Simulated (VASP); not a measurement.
OSZICAR of a VASP run on Cs:

### OSZICAR
```
       N       E                     dE             d eps       ncg     rms          rms(c)
DAV:   1     0.450110606805E+03    0.45011E+03   -0.14365E+04   672   0.902E+02
DAV:   2     0.903973372140E+02   -0.35971E+03   -0.35697E+03   920   0.188E+02
DAV:   3    -0.606343261377E+00   -0.91004E+02   -0.90876E+02   696   0.922E+01
DAV:   4    -0.487236601370E+01   -0.42660E+01   -0.42639E+01   712   0.258E+01
DAV:   5    -0.491316215809E+01   -0.40796E-01   -0.40793E-01   712   0.267E+00    0.682E-01
DAV:   6    -0.470207630886E+01    0.21109E+00   -0.14771E+00   720   0.225E+00    0.415E-01
DAV:   7    -0.469248437896E+01    0.95919E-02   -0.81723E-02   704   0.855E-01    0.308E-01
DAV:   8    -0.468140756914E+01    0.11077E-01   -0.43286E-02   696   0.504E-01    0.126E-01
DAV:   9    -0.467915138721E+01    0.22562E-02   -0.15901E-02   712   0.259E-01    0.762E-02
DAV:  10    -0.468005554783E+01   -0.90416E-03   -0.19279E-03   664   0.131E-01    0.358E-02
DAV:  11    -0.468049569665E+01   -0.44015E-03   -0.10668E-03   696   0.733E-02    0.289E-02
DAV:  12    -0.468109391348E+01   -0.59822E-03   -0.42685E-04   656   0.540E-02    0.125E-02
DAV:  13    -0.468121599829E+01   -0.12208E-03   -0.30829E-04   600   0.299E-02    0.954E-03
DAV:  14    -0.468133445917E+01   -0.11846E-03   -0.82586E-05   424   0.204E-02    0.421E-03
DAV:  15    -0.468136304068E+01   -0.28582E-04   -0.21572E-05   464   0.986E-03    0.317E-03
DAV:  16    -0.468139786150E+01   -0.34821E-04   -0.19236E-05   416   0.892E-03    0.155E-03
DAV:  17    -0.468140169088E+01   -0.38294E-05   -0.34872E-06   440   0.445E-03
   1 F= -.46814017E+01 E0= -.46804585E+01  d E =-.468140E+01
       N       E                     dE             d eps       ncg     rms          rms(c)
DAV:   1    -0.468156338038E+01   -0.16552E-03   -0.17589E-02   608   0.481E-01    0.138E-02
DAV:   2    -0.468160873386E+01   -0.45353E-04   -0.45797E-04   624   0.807E-02    0.660E-03
DAV:   3    -0.468161024126E+01   -0.15074E-05   -0.45260E-06   496   0.900E-03    0.463E-03
DAV:   4    -0.468161228675E+01   -0.20455E-05   -0.17100E-06   384   0.566E-03
   2 F= -.46816123E+01 E0= -.46806758E+01  d E =-.210596E-03
       N       E                     dE             d eps       ncg     rms          rms(c)
DAV:   1    -0.468178501040E+01   -0.17477E-03   -0.15759E-01   600   0.144E+00    0.403E-02
DAV:   2    -0.468216045271E+01   -0.37544E-03   -0.40888E-03   592   0.242E-01    0.203E-02
DAV:   3    -0.468215876776E+01    0.16850E-05   -0.49156E-05   696   0.272E-02    0.140E-02
DAV:   4    -0.468215617686E+01    0.25909E-05   -0.48804E-06   392   0.927E-03
   3 F= -.46821562E+01 E0= -.46812401E+01  d E =-.754486E-03
       N       E                     dE             d eps       ncg     rms          rms(c)
DAV:   1    -0.468173728378E+01    0.42148E-03   -0.62889E-01   584   0.288E+00    0.780E-02
DAV:   2    -0.468323112272E+01   -0.14938E-02   -0.16231E-02   592   0.482E-01    0.418E-02
DAV:   3    -0.468322149287E+01    0.96298E-05   -0.19363E-04   696   0.539E-02    0.291E-02
DAV:   4    -0.468320795058E+01    0.13542E-04   -0.22621E-05   624   0.196E-02    0.203E-02
DAV:   5    -0.468320207935E+01    0.58712E-05   -0.25876E-05   536   0.198E-02
   4 F= -.46832021E+01 E0= -.46823200E+01  d E =-.180039E-02
```

Question: Which electronic solver shows in the log?

Answer: It is blocked Davidson (ALGO = Normal, or the opening steps of other solvers). The INCAR had ALGO = Normal.

Question: Can the final energy be trusted as converged?

Answer: Self-consistency was reached. It stopped with EDIFF = 1E-5, NELM = 100, NSW = 50 and EDIFFG = -0.03 after 4 ionic steps (PBE GGA, plane waves, VASP's PBE PAW potentials (set 64)).

The cell is a thin slab with vacuum, built from Cs (bcc): (211) face.
